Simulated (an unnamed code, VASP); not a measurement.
**AsP: VASP beside the unnamed code**

File INCAR:

```
PREC = Accurate ; ENCUT = 520
EDIFF = 1E-6 ; ISMEAR = 0
SIGMA = 0.02 ; LREAL = False
LASPH = True ; NELM = 100
ALGO = Fast ; ISIF = 2
LWAVE = False ; LCHARG = False
LDIPOL = True ; IDIPOL = 3
DIPOL = 0.5 0.5 0.500 ; GGA = PE
IVDW = 12 ; NBANDS = 12
```

Contents of KPOINTS:

```
Automatic mesh
0
Gamma
  9 9 1
```

POSCAR

```
AsP
1.0
    3.0810000000      0.0000000000      0.0000000000
   -1.5405000000      2.6682242690      0.0000000000
    0.0000000000      0.0000000000     28.0000000000
P As
1 1
Direct
    0.3333333333      0.6666666667      0.5151964286
    0.6666666667      0.3333333333      0.4848035714
```

Input for the unnamed code:

```yaml
crystal:
  lattice:
    - [3.081, 0.0, 0.0]
    - [-1.5405, 2.668224269, 0.0]
    - [0.0, 0.0, 28.0]
  atoms:
    - { symbol: P, position: [0.3333333333, 0.6666666667, 0.5151964286] }
    - { symbol: As, position: [0.6666666667, 0.3333333333, 0.4848035714] }
  periodic: [true, true, false]
basis:
  ecutwfc: 420
kpoints:
  mp_grid: { grid: [9, 9, 1] }
hamiltonian:
  xc: pbe
  dispersion: d3bj
scf:
  occupations: { method: gaussian, width: 0.02 }
output:
  forces: true
  stress: true
  eigenvalues: true
```

Alike in both runs: task single point; functional PBE; dispersion D3(BJ); k mesh 9 × 9 × 1; occupations gaussian, width 0.02 eV; no spin polarisation.

```csv
,VASP,unnamed code
version,VASP 6.6.1,unnamed code
potentials or method,"VASP PAW PBE potentials, release 64 (P, As)","scalar-relativistic, plane waves, PAW"
plane-wave cutoff (eV),520,420
valence electrons in the cell,10,20
```

```tsv
	VASP	unnamed code	unnamed code less VASP
gap on the k mesh at the Fermi level (eV)	none	none	-
rms of the force components (eV/Å)	6.865	6.770	-0.0950
work function, face that differs most (eV)	5.52	5.58	+0.058
```

Atom by atom the forces differ by 0.095 eV/Å (rms over components). A gap of «none» marks a metal or a gap that the smearing closes. The two sets of potentials don't hold the same shells in valence.

Time and hardware:

|  | VASP | unnamed code |
| --- | --- | --- |
| wall time | not given | 3.7 s |
| run on | 1 core | 1 thread |
| processor | Intel Xeon 6975P-C (Granite Rapids) | Intel Xeon Platinum 8559C (Emerald Rapids) |
| launch command | `mpirun -np 1 vasp_std > vasp.out` | `dft run input.yaml --threads 1 --pin off --max-ram 3072MiB --backend cpu --events-out ev --progress --plain --runs-dir out` |

Each time is that of a single run on a host shared with other jobs, which can slow it. A time includes anything else that the run computed. The unnamed code was a development build.
